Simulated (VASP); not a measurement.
VASP runs on GdN (rock salt) share one base input (PBE GGA, plane waves, VASP's PBE PAW potentials (set 64)) and change the settings named in each case.

**KPOINTS**
```
Automatic mesh
0
Gamma
8 8 8
0 0 0
```

INCAR:
```
! general
SYSTEM   =  GdN
PREC     =  Accurate
ENCUT    =  520
LREAL    =  .FALSE.   ! projection in real space or not
LASPH    =  .TRUE.

! electronic loop
EDIFF    =  1E-6   ! SCF stop (eV)
NELM     =  100   ! most electronic steps
ALGO     =  Normal   ! blocked Davidson
LMAXMIX  =  6   ! l cut-off of mixed one-centre charges

! smearing
ISMEAR   =  0
SIGMA    =  0.05   ! width (eV)

! functional
GGA      =  PE   ! PBE

! ions
ISIF     =  2   ! forces and stress, cell fixed

! output
LWAVE    =  .FALSE.
LCHARG   =  .FALSE.
```

### POSCAR
```
GdN
1
    0.0000000000     2.4396240000     2.5632720000
    2.5408420000     0.0000000000     2.5632720000
    2.5408420000     2.4396240000     0.0000000000
Gd N
1 1
Direct
  0.0000000000   0.0000000000   0.0000000000
  0.4948920000   0.5051080000   0.5051080000
```

POTCAR, in this order: Gd_3 N (PBE.64 set). Program: vasp_std.

| change | E(σ→0) (eV/atom) | pressure (GPa) |
|---|---|---|
| base run | -8.0612 | -3.46 |
| IVDW = 12 | -8.4323 | -7.32 |
| GGA = RP | -7.6430 | -0.21 |
| IVDW = 11 | -8.3410 | -7.01 |
| IVDW = 13 | -8.3927 | -7.13 |
 Energies of different potentials or functionals have different zeros. The 4f electrons are frozen in the core of the lanthanide potential, so 4f levels, which can set the real gap, and their magnetism are missing.

Left out are runs that ran out of time, are held back, or changed the cell or the kind of run, fixed moments of cells without a moment, rows past the twelfth, gaps on odd meshes, pressures of charged cells and columns that move by less than the noise.

The compound is GdN in the rock salt structure. The cell was not relaxed at this level, it is distorted from the ideal structure.
